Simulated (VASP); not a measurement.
# WSe2: structure and properties in VASP, part 3 of 12

What structure and properties does r2SCAN + rVV10 give WSe2, and how near are they to the measured ones? The start is a cell from a database of measured crystal structures.

VASP 6.6.1, plane waves and PAW; the level of theory is named at each step.

So far, gap on the k-mesh (eV): step 2 (relaxing cell and atoms (r2SCAN + rVV10)) 1.24.

The database entry behind the starting cell differs from later determinations by our own check (a about 0.2 % long), so it need not match the best structure at ambient conditions.

## (4) Density, ELF and potential (r2SCAN + rVV10)

Level of this step: r2SCAN with rVV10; plane waves and PAW (W, Se) (VASP).

The relaxed cell gets a fresh self-consistent run, on a basis set for its own volume, to fix the density and to check the remaining stress.

INCAR

```
SYSTEM = WSe2
PREC = Accurate
ENCUT = 400
EDIFF = 1E-06
NELM = 100
ISMEAR = 0
SIGMA = 0.05
LREAL = .FALSE.
ALGO = Normal
METAGGA = R2SCAN
LUSE_VDW = .TRUE.
IVDW_NL = 2
BPARAM = 11.95
CPARAM = 0.0093
LASPH = .TRUE.
NBANDS = 24
LORBIT = 11
LWAVE = .FALSE.
LCHARG = .TRUE.
ISIF = 2
LELF = .TRUE.
LVHAR = .TRUE.
```

POSCAR

```
WSe2
1.0
    3.2971824212      0.0000000000      0.0000000000
   -1.6485912106      2.8554437377      0.0000000000
    0.0000000000      0.0000000000     13.1592392706
W Se
2 4
Direct
    0.3333333333      0.6666666667      0.2500000000
    0.6666666667      0.3333333333      0.7500000000
    0.3333333333      0.6666666667      0.6234663120
    0.6666666667      0.3333333333      0.1234663120
    0.3333333333      0.6666666667      0.8765336880
    0.6666666667      0.3333333333      0.3765336880
```

KPOINTS

```
Automatic mesh
0
Gamma
9 9 2
0 0 0
```

PAW data sets: W and Se (PBE family, release 64).

The run is started by

```console
> mpirun -np 4 vasp_std
```

Output:

```text
[banner, memory and clock lines left out]
running    4 mpi-ranks, on    1 nodes
 distrk:  each k-point on    4 cores,    1 groups
 distr:  one band on    1 cores,    4 groups

 POSCAR found type information on POSCAR W Se
 POSCAR found :  2 types and       6 ions
 [... a notice as in an earlier step ...]

 [... a notice as in an earlier step ...]

 LDA part: xc-table for (None), standard interpolation
 POSCAR, INCAR and KPOINTS ok, starting setup
 FFT: planning ... GRIDC
 FFT: planning ... GRID_SOFT
 FFT: planning ... GRID
 WAVECAR not read
 entering main loop
       N       E                     dE             d eps       ncg     rms          rms(c)
Total rVV10 correction in eV:      0.7225906    50.8315464
DAV:   1     0.424474554634E+02    0.42447E+02   -0.13936E+04  1152   0.110E+03
[... 4 cycles as in an earlier step ...]
Total rVV10 correction in eV:      0.7246450    50.8315459
[... 1 cycle as in an earlier step ...]
Total rVV10 correction in eV:      0.7235316    50.8315459
[... 1 cycle as in an earlier step ...]
Total rVV10 correction in eV:      0.7309531    50.8315459
[... 1 cycle as in an earlier step ...]
Total rVV10 correction in eV:      0.7340476    50.8315459
[... 1 cycle as in an earlier step ...]
Total rVV10 correction in eV:      0.7380599    50.8315459
[... 1 cycle as in an earlier step ...]
Total rVV10 correction in eV:      0.7376811    50.8315459
[... 1 cycle as in an earlier step ...]
Total rVV10 correction in eV:      0.7384050    50.8315459
[... 1 cycle as in an earlier step ...]
Total rVV10 correction in eV:      0.7382195    50.8315459
[... 1 cycle as in an earlier step ...]
Total rVV10 correction in eV:      0.7382351    50.8315459
DAV:  14    -0.163025772979E+03    0.17373E-06   -0.35332E-06  1432   0.118E-02
Total rVV10 correction in eV:      0.7382367    50.8315459
Total rVV10 correction in eV:      0.7382536    50.8315459
   1 F= -.16302577E+03 E0= -.16302577E+03  d E =-.395246E-13
```

Wall time 64 s (4 MPI ranks of Intel Xeon 6975P-C (Granite Rapids), shared host); peak memory 0.89 GiB; 4.2 min of CPU time.

OUTCAR, selected parts (step 4):

```text
 Found     24 irreducible k-points:

   NELECT =      36.0000    total number of electrons

 E-fermi :   5.1340

  Total        0.0490674      0.0490674     -0.0175014      0.0000000      0.0000000      0.0000000
  in kB        0.6345354      0.6345354     -0.2263266      0.0000000      0.0000000      0.0000000
  external PRESSURE =       0.3475814 kB  Pullay stress =       0.0000000 kB

 POSITION                                       TOTAL-FORCE (eV/Angst)
 -----------------------------------------------------------------------------------
     -0.00000      1.90363      3.28981         0.000000      0.000000     -0.000000
      1.64859      0.95181      9.86943         0.000000     -0.000000     -0.000000
     -0.00000      1.90363      8.20434        -0.000000      0.000000      0.000400
      1.64859      0.95181      1.62472         0.000000      0.000000      0.000400
     -0.00000      1.90363     11.53452        -0.000000     -0.000000     -0.000400
      1.64859      0.95181      4.95490        -0.000000     -0.000000     -0.000400
 -----------------------------------------------------------------------------------
    total drift:                               -0.000000      0.000000     -0.000000

[... 19 parts as in an earlier step ...]
```

Numbers from this step:

```yaml
scf_cycles: 14
```

Valence electrons inside each PAW sphere by angular momentum. Sphere charges, by row:

| atom | s (e) | p (e) | d (e) | tot (e) |
| --- | --- | --- | --- | --- |
| W1 | 0.514 | 0.628 | 4.191 | 5.333 |
| W2 | 0.514 | 0.628 | 4.191 | 5.333 |
| Se3 | 1.473 | 2.393 | 0.071 | 3.937 |
| Se4 | 1.473 | 2.393 | 0.071 | 3.937 |
| Se5 | 1.473 | 2.393 | 0.071 | 3.937 |
| Se6 | 1.473 | 2.393 | 0.071 | 3.937 |

Electrostatic potential energy in the ac plane at fractional y = 0.333, with atoms of W and Se within 0.2 Å of it. With pseudopotentials it is smooth inside the atoms' cores, unlike the true potential.

Ten even steps from '_' (-47 eV) to '@' (4 eV), each cell a mean:
```
@@@@@@@@@@@@@@@@@@@@@@@@@@@@@@@@@@
@@@@%%%%%%@@@@@@@@@@@@@@@@@@@@@@@@
%%%%######%%%%@@@@@@@@@@@@@@@@@@@@
%%%%%%##%%%%%%%%%%%%%%%%%%%%%%%%%%
%%%%@@@@%%%%%%##**++++++++++****##
##%%@@@@@@%%##++==----::::--==++**
##%%@@@@@@%%##**++==--------==++**
%%%%%%%%%%%%%%%%####********####%%
%%%%######%%%%%%@@@@@@@@@@@@@@@@%%
%%%%%%##%%%%%%@@@@@@@@@@@@@@@@@@@@
@@@@@@@@@@@@@@@@@@@@@@@@@@@@@@@@@@
@@@@@@@@@@@@@@@@@@@@@@@@@@@@@@@@@@
@@@@@@@@@@@@@@@@@@@@@@@@@@@@@@@@@@
@@@@@@@@@@@@@@%%**==--::::--++##%%
%%@@@@@@@@@@%%++____..----____::**
%%@@@@@@@@%%%%**::____....____==##
%%%%%%%%%%%%%%%%%%##**++****##%%%%
####******####%%%%@@@@@@@@@@%%%%%%
############%%%%%%%%%%%%%%%%%%%%%%
%%%%%%%%%%%%%%%%**==--::----++##%%
%%@@@@@@@@%%%%++____..--::____::**
%%@@@@@@@@@@%%**::____....____--##
@@@@@@@@@@@@@@@@%%##**++++**##%%@@
@@@@@@@@@@@@@@@@@@@@@@@@@@@@@@@@@@
```
Columns run along a (3.3 Å; values clipped at the 3rd and 97th percentile), rows up along c (13.2 Å). Atoms in or near the plane, at fractional coordinates: W at (0.67, 0.75), Se at (0.67, 0.12), Se at (0.67, 0.38).

Valence density in the ac plane at fractional y = 0.333, with atoms of W and Se within 0.2 Å of it. It is the smooth field of the valence electrons, not physical close to the nuclei.

Values in e/Å³, 24 rows by 14 columns, each cell a mean:
```
0.07 0.08 0.08 0.08 0.07 0.06 0.05 0.04 0.04 0.04 0.04 0.04 0.04 0.05
0.20 0.25 0.27 0.27 0.23 0.17 0.12 0.08 0.06 0.05 0.05 0.07 0.09 0.14
0.37 0.45 0.49 0.48 0.42 0.32 0.24 0.17 0.14 0.12 0.12 0.15 0.20 0.27
0.41 0.46 0.48 0.48 0.44 0.38 0.33 0.29 0.27 0.26 0.26 0.27 0.30 0.35
0.33 0.32 0.31 0.32 0.33 0.35 0.41 0.47 0.54 0.58 0.56 0.50 0.44 0.37
0.30 0.25 0.23 0.24 0.27 0.38 0.52 0.62 0.70 0.79 0.76 0.66 0.57 0.45
0.31 0.26 0.25 0.25 0.28 0.36 0.48 0.58 0.65 0.71 0.69 0.61 0.53 0.42
0.36 0.37 0.37 0.37 0.37 0.36 0.37 0.40 0.44 0.47 0.45 0.41 0.38 0.36
0.42 0.49 0.52 0.51 0.46 0.38 0.30 0.24 0.21 0.19 0.20 0.22 0.26 0.33
0.31 0.39 0.43 0.42 0.36 0.27 0.19 0.14 0.10 0.09 0.09 0.11 0.16 0.22
0.14 0.17 0.19 0.18 0.16 0.12 0.08 0.06 0.05 0.04 0.04 0.05 0.07 0.10
0.05 0.05 0.05 0.05 0.05 0.05 0.04 0.05 0.05 0.05 0.05 0.05 0.04 0.04
0.06 0.04 0.03 0.04 0.05 0.08 0.13 0.19 0.24 0.27 0.26 0.22 0.16 0.10
0.18 0.10 0.07 0.08 0.13 0.26 0.45 0.64 0.76 0.80 0.79 0.72 0.55 0.35
0.33 0.19 0.14 0.15 0.25 0.48 0.73 0.76 0.48 0.15 0.28 0.64 0.78 0.62
0.38 0.25 0.19 0.21 0.31 0.51 0.73 0.80 0.62 0.40 0.49 0.73 0.80 0.63
0.33 0.27 0.25 0.26 0.30 0.37 0.46 0.54 0.59 0.60 0.59 0.56 0.50 0.41
0.32 0.35 0.37 0.37 0.34 0.30 0.28 0.26 0.25 0.25 0.25 0.26 0.27 0.28
0.32 0.32 0.33 0.33 0.32 0.32 0.32 0.32 0.33 0.33 0.33 0.32 0.32 0.31
0.35 0.26 0.22 0.23 0.30 0.43 0.57 0.69 0.73 0.71 0.72 0.72 0.64 0.50
0.38 0.24 0.18 0.19 0.30 0.53 0.76 0.76 0.43 0.07 0.22 0.62 0.80 0.66
0.28 0.16 0.11 0.13 0.21 0.41 0.66 0.79 0.68 0.50 0.58 0.76 0.75 0.54
0.12 0.07 0.05 0.06 0.09 0.18 0.30 0.46 0.59 0.65 0.63 0.53 0.38 0.24
0.04 0.04 0.03 0.03 0.04 0.05 0.08 0.10 0.13 0.14 0.14 0.12 0.09 0.06
```
Columns run along a (3.3 Å), rows up along c (13.2 Å). Atoms in or near the plane, at fractional coordinates: W at (0.67, 0.75), Se at (0.67, 0.12), Se at (0.67, 0.38).

ELF in the ac plane at fractional y = 0.333, with atoms of W and Se within 0.2 Å of it. It is the smooth field of the valence electrons, not physical close to the nuclei.

Ten even steps from '_' (0.00) to '@' (0.93), each cell a mean:
```
::--====----..__________________..
**##%%%%%%##**==::..________..::==
##%%%%%%%%####**==::......::--==**
##############**==--::::::::--++**
==++++++++++==--::............::--
::--====--::::..______________....
::--======--::....____________..::
++**********++==--::::::::::::--==
##%%%%%%%%####**++--::::::::--++**
##%%%%%%%%####++--::........::==**
++**######**==::..____________..--
__..::::....________........______
::________..::==**%%%%@@@@%%##**==
**--..__..==##%%@@@@@@@@@@@@@@@@%%
##++::..::**%%@@@@%%##****##%%@@%%
##++::::--**##%%%%%%**++**##%%%%%%
==::......--++**######****######**
::::::::::::::::::::::::::::::::::
::::......::----================--
++--....::==**##%%%%########%%%%##
##++::::--**%%%%%%##**==++**%%%%%%
##==....::++%%@@@@@@%%%%%%%%@@@@%%
++::____..--**%%@@@@@@@@@@@@@@@@##
____________..::--++********==--..
```
Columns run along a (3.3 Å), rows up along c (13.2 Å). Atoms in or near the plane, at fractional coordinates: W at (0.67, 0.75), Se at (0.67, 0.12), Se at (0.67, 0.38).

In this run the pressure is 0.03 GPa, small enough to go on.

## (5) Bands along the symmetry lines (r2SCAN + rVV10)

The mesh alone shows little of the dispersion and can miss band extrema, so KPOINTS_OPT adds a path through the symmetry points after the self-consistent cycle.

Edit INCAR of step 4 so:

```diff
@@ -15,8 +15,6 @@
 LASPH = .TRUE.
-NBANDS = 24
+NBANDS = 34
 LORBIT = 11
 LWAVE = .FALSE.
-LCHARG = .TRUE.
-ISIF = 2
-LELF = .TRUE.
-LVHAR = .TRUE.
+LCHARG = .FALSE.
+KPAR = 4
```

POSCAR is that of step 4.

KPOINTS is that of step 4.

KPOINTS_OPT

```
Line mode
16
Line-mode
Reciprocal
  0.00000000   0.00000000   0.00000000 GAMMA
  0.50000000   0.00000000   0.00000000 M

  0.50000000   0.00000000   0.00000000 M
  0.33333333   0.33333333   0.00000000 K

  0.33333333   0.33333333   0.00000000 K
  0.00000000   0.00000000   0.00000000 GAMMA

  0.00000000   0.00000000   0.00000000 GAMMA
  0.00000000   0.00000000   0.50000000 A

  0.00000000   0.00000000   0.50000000 A
  0.50000000   0.00000000   0.50000000 L

  0.50000000   0.00000000   0.50000000 L
  0.33333333   0.33333333   0.50000000 H

  0.33333333   0.33333333   0.50000000 H
  0.00000000   0.00000000   0.50000000 A

  0.50000000   0.00000000   0.50000000 L
  0.50000000   0.00000000   0.00000000 M

  0.33333333   0.33333333   0.00000000 K
  0.33333333   0.33333333   0.50000000 H
```

The run is started by

```console
> mpirun -np 4 vasp_std
```

Output:

```text
[... set-up lines as in an earlier step ...]
 entering main loop
       N       E                     dE             d eps       ncg     rms          rms(c)
Total rVV10 correction in eV:      0.7225906    50.8315464
Total rVV10 correction in eV:      0.7225906    50.8315464
Total rVV10 correction in eV:      0.7225906    50.8315464
Total rVV10 correction in eV:      0.7225906    50.8315464
DAV:   1     0.227967959898E+02    0.22797E+02   -0.13274E+04  1632   0.771E+02
DAV:   2    -0.156777173982E+03   -0.17957E+03   -0.16847E+03  2058   0.190E+02
DAV:   3    -0.168158505214E+03   -0.11381E+02   -0.11230E+02  2070   0.476E+01
DAV:   4    -0.168268759049E+03   -0.11025E+00   -0.11009E+00  2052   0.516E+00
DAV:   5    -0.168269616265E+03   -0.85722E-03   -0.85692E-03  2094   0.447E-01    0.290E+01
Total rVV10 correction in eV:      0.7246539    50.8315459
Total rVV10 correction in eV:      0.7246539    50.8315459
Total rVV10 correction in eV:      0.7246539    50.8315459
Total rVV10 correction in eV:      0.7246539    50.8315459
DAV:   6    -0.163305233241E+03    0.49644E+01   -0.43086E+00  2106   0.113E+01    0.118E+01
Total rVV10 correction in eV:      0.7235657    50.8315459
Total rVV10 correction in eV:      0.7235657    50.8315459
Total rVV10 correction in eV:      0.7235657    50.8315459
Total rVV10 correction in eV:      0.7235657    50.8315459
DAV:   7    -0.163202570173E+03    0.10266E+00   -0.19621E+00  1922   0.898E+00    0.920E+00
Total rVV10 correction in eV:      0.7310870    50.8315459
Total rVV10 correction in eV:      0.7310870    50.8315459
Total rVV10 correction in eV:      0.7310870    50.8315459
Total rVV10 correction in eV:      0.7310870    50.8315459
DAV:   8    -0.163019242781E+03    0.18333E+00   -0.35330E-01  2126   0.383E+00    0.912E-01
Total rVV10 correction in eV:      0.7339838    50.8315459
Total rVV10 correction in eV:      0.7339838    50.8315459
Total rVV10 correction in eV:      0.7339838    50.8315459
Total rVV10 correction in eV:      0.7339838    50.8315459
DAV:   9    -0.163024124764E+03   -0.48820E-02   -0.49613E-02  1780   0.119E+00    0.121E+00
Total rVV10 correction in eV:      0.7378583    50.8315459
Total rVV10 correction in eV:      0.7378583    50.8315459
Total rVV10 correction in eV:      0.7378583    50.8315459
Total rVV10 correction in eV:      0.7378583    50.8315459
DAV:  10    -0.163025791230E+03   -0.16665E-02   -0.88970E-03  2026   0.388E-01    0.226E-01
Total rVV10 correction in eV:      0.7378664    50.8315459
Total rVV10 correction in eV:      0.7378664    50.8315459
Total rVV10 correction in eV:      0.7378664    50.8315459
Total rVV10 correction in eV:      0.7378664    50.8315459
DAV:  11    -0.163025793662E+03   -0.24324E-05   -0.31419E-04  1944   0.974E-02    0.262E-01
Total rVV10 correction in eV:      0.7385691    50.8315459
Total rVV10 correction in eV:      0.7385691    50.8315459
Total rVV10 correction in eV:      0.7385691    50.8315459
Total rVV10 correction in eV:      0.7385691    50.8315459
DAV:  12    -0.163025763722E+03    0.29940E-04   -0.13707E-04  2052   0.723E-02    0.591E-02
Total rVV10 correction in eV:      0.7382117    50.8315459
Total rVV10 correction in eV:      0.7382117    50.8315459
Total rVV10 correction in eV:      0.7382117    50.8315459
Total rVV10 correction in eV:      0.7382117    50.8315459
DAV:  13    -0.163025773327E+03   -0.96051E-05   -0.32791E-05  1832   0.300E-02    0.475E-02
Total rVV10 correction in eV:      0.7382428    50.8315459
Total rVV10 correction in eV:      0.7382428    50.8315459
Total rVV10 correction in eV:      0.7382428    50.8315459
Total rVV10 correction in eV:      0.7382428    50.8315459
DAV:  14    -0.163025772916E+03    0.41189E-06   -0.32494E-06  1864   0.886E-03
Total rVV10 correction in eV:      0.7382308    50.8315459
Total rVV10 correction in eV:      0.7382308    50.8315459
Total rVV10 correction in eV:      0.7382308    50.8315459
Total rVV10 correction in eV:      0.7382308    50.8315459
Total rVV10 correction in eV:      0.7382486    50.8315459
Total rVV10 correction in eV:      0.7382486    50.8315459
Total rVV10 correction in eV:      0.7382486    50.8315459
Total rVV10 correction in eV:      0.7382486    50.8315459
   1 F= -.16302577E+03 E0= -.16302577E+03  d E =-.527712E-16
 Start KPOINTS_OPT (optional k-point list driver)
k-point batch [1-24\144]
       N       E                     dE             ncg
DAV:   1     0.383241627268E+04   -0.13460E+05     1632
DAV:   2    -0.507516815339E+03   -0.43399E+04     2066
DAV:   3    -0.777228048806E+03   -0.26971E+03     1960
DAV:   4    -0.779835141921E+03   -0.26071E+01     2008
DAV:   5    -0.779855472629E+03   -0.20331E-01     1984
DAV:   6    -0.779855749794E+03   -0.27716E-03     2110
DAV:   7    -0.779855754131E+03   -0.43373E-05     1746
DAV:   8    -0.779855754317E+03   -0.18648E-06     1450
[...]
k-point batch [121-144\144]
       N       E                     dE             ncg
DAV:   1     0.334643100975E+04   -0.26320E+05     1632
DAV:   2    -0.722346772452E+03   -0.40688E+04     1994
DAV:   3    -0.968185367151E+03   -0.24584E+03     1990
DAV:   4    -0.970318425471E+03   -0.21331E+01     1950
DAV:   5    -0.970334340313E+03   -0.15915E-01     1952
DAV:   6    -0.970334549082E+03   -0.20877E-03     2062
DAV:   7    -0.970334550966E+03   -0.18838E-05     1638
DAV:   8    -0.970334551148E+03   -0.18144E-06     1366
```

Wall time 4 min (4 MPI ranks); peak memory 1.8 GiB; 16 min of CPU time.

Parts of OUTCAR (step 5):

```text
   k-points           NKPTS =     24   k-points in BZ     NKDIM =     24   number of bands    NBANDS=     34

   NELECT =      36.0000    total number of electrons

 E-fermi :   5.1668

 k-point     1 :       0.0000    0.0000    0.0000
  band No.  band energies     occupation
    ...
     14       3.2585      2.00000
     15       3.2585      2.00000
     16       3.6364      2.00000
     17       3.8401      2.00000
     18       4.8984      2.00000
     19       7.6865      0.00000
     20       7.6865      0.00000
     21       7.7293      0.00000
     22       7.7293      0.00000
     23       7.7961      0.00000
    ...

  Total        0.0481792      0.0481792     -0.0186105      0.0000000     -0.0000000      0.0000000
  in kB        0.6230503      0.6230503     -0.2406697      0.0000000     -0.0000000      0.0000000
  external PRESSURE =       0.3351436 kB  Pullay stress =       0.0000000 kB

 POSITION                                       TOTAL-FORCE (eV/Angst)
 -----------------------------------------------------------------------------------
     -0.00000      1.90363      3.28981        -0.000000      0.000000     -0.000000
      1.64859      0.95181      9.86943         0.000000     -0.000000     -0.000000
     -0.00000      1.90363      8.20434         0.000000     -0.000000      0.000902
      1.64859      0.95181      1.62472         0.000000      0.000000      0.000902
     -0.00000      1.90363     11.53452        -0.000000     -0.000000     -0.000902
      1.64859      0.95181      4.95490         0.000000      0.000000     -0.000902
 -----------------------------------------------------------------------------------
    total drift:                               -0.000000      0.000000     -0.000000

  FREE ENERGIE OF THE ION-ELECTRON SYSTEM (eV)
  ---------------------------------------------------
  free  energy   TOTEN  =      -163.0257729155 eV

  energy  without entropy=     -163.0257729155  energy(sigma->0) =     -163.02577292

[... 8 parts as in an earlier step ...]

[... 8 further parts left out ...]
```

Spin-orbit coupling is off here; with elements this heavy it splits and shifts levels by tenths of an eV or more.

This step gave:

| Quantity | Value |
| --- | --- |
| bands | 34 |
| Fermi energy | 5.167 eV |
| pressure | 0.03351 GPa |
| least gap on mesh and path | 1.126 eV |
| least direct gap on mesh and path | 1.614 eV |
| conduction bottom at k | 0.1778, 0.1778, 0 |

The electronic bands at the labelled points (eV, zero at the valence-band top; v1 is the highest filled band, c1 the lowest empty one):

| point | v4 | v3 | v2 | v1 | c1 | c2 | c3 | c4 |
| --- | --- | --- | --- | --- | --- | --- | --- | --- |
| Γ | -1.64 | -1.26 | -1.06 | 0.00 | 2.79 | 2.79 | 2.83 | 2.83 |
| 0.47 of the way | -2.11 | -1.52 | -1.27 | -1.14 | 1.51 | 2.17 | 2.37 | 2.38 |
| M | -1.46 | -1.45 | -1.32 | -1.26 | 2.19 | 2.23 | 2.44 | 2.72 |
| 0.47 of the way | -2.73 | -2.40 | -0.89 | -0.66 | 1.95 | 2.06 | 2.71 | 2.87 |
| K | -2.70 | -2.70 | -0.44 | -0.23 | 1.38 | 1.38 | 2.14 | 3.24 |
| 0.47 of the way | -1.85 | -1.67 | -1.17 | -1.14 | 1.13 | 1.96 | 2.21 | 2.27 |
| Γ | -1.64 | -1.26 | -1.06 | 0.00 | 2.79 | 2.79 | 2.83 | 2.83 |
| 0.47 of the way | -1.65 | -1.65 | -0.63 | -0.05 | 2.79 | 2.79 | 2.81 | 2.81 |
| A | -1.66 | -1.66 | -0.24 | -0.24 | 2.80 | 2.80 | 2.80 | 2.80 |
| 0.47 of the way | -2.02 | -2.02 | -1.15 | -1.15 | 1.88 | 1.88 | 2.27 | 2.27 |
| L | -1.37 | -1.37 | -1.36 | -1.36 | 2.21 | 2.21 | 2.60 | 2.60 |
| 0.53 of the way | -2.64 | -2.64 | -0.71 | -0.71 | 1.93 | 1.93 | 2.80 | 2.80 |
| H | -2.83 | -2.83 | -0.35 | -0.35 | 1.38 | 1.38 | 2.62 | 2.62 |
| 0.53 of the way | -1.69 | -1.69 | -1.15 | -1.15 | 1.56 | 1.56 | 2.25 | 2.25 |
| A | -1.66 | -1.66 | -0.24 | -0.24 | 2.80 | 2.80 | 2.80 | 2.80 |
| jump to L | -1.37 | -1.37 | -1.36 | -1.36 | 2.21 | 2.21 | 2.60 | 2.60 |
| 0.47 of the way | -1.43 | -1.42 | -1.34 | -1.29 | 2.19 | 2.22 | 2.50 | 2.69 |
| M | -1.46 | -1.45 | -1.32 | -1.26 | 2.19 | 2.23 | 2.44 | 2.72 |
| jump to K | -2.70 | -2.70 | -0.44 | -0.23 | 1.38 | 1.38 | 2.14 | 3.24 |
| 0.47 of the way | -2.75 | -2.75 | -0.42 | -0.27 | 1.38 | 1.38 | 2.26 | 3.06 |
| H | -2.83 | -2.83 | -0.35 | -0.35 | 1.38 | 1.38 | 2.62 | 2.62 |

Of the projections kept (W, Se), the largest for each band there; the rest of the weight can lie on other orbitals:

| point | v4 | v3 | v2 | v1 | c1 | c2 | c3 | c4 |
| --- | --- | --- | --- | --- | --- | --- | --- | --- |
| Γ | W 0.62 | Se 0.89 | W 0.85 | W 0.77 | Se 0.54 | Se 0.54 | Se 0.56 | Se 0.56 |
| M | Se 0.81 | W 0.72 | W 0.77 | Se 0.80 | W 0.97 | W 0.96 | W 0.91 | W 0.92 |
| K | Se 0.62 | Se 0.62 | W 0.85 | W 0.82 | W 0.95 | W 0.95 | W 0.74 | W 0.71 |
| Γ | W 0.62 | Se 0.89 | W 0.85 | W 0.77 | Se 0.54 | Se 0.54 | Se 0.56 | Se 0.56 |
| A | W 0.62 | W 0.62 | W 0.71 | W 0.71 | Se 0.55 | Se 0.55 | Se 0.55 | Se 0.55 |
| L | W 0.75 | W 0.75 | Se 0.80 | Se 0.80 | W 0.96 | W 0.96 | W 0.92 | W 0.92 |

The path lowers the gap by 0.11 eV against the mesh alone, so a band edge lies off the mesh.

(Continued in part 4 of 12.)

[Lines on the potential files, build, host, timing and source positions are cut from VASP's logs without a mark.]

[Logs are printed without paths, hosts, clocks, repeated set-up lines and the standing remarks that a program may print on its own settings, such as how far it seeks lower states.]

[Hosts, paths, dates, database ids (printed as entryN), source tags and the programs' standing remarks are cut or masked in the printed files.]

[A measured line is paired with the nearest computed mode of its activity, which favours agreement.]

[In band tables of VASP the shares of atoms and orbitals are scaled to a sum of 1 inside the atoms' spheres.]
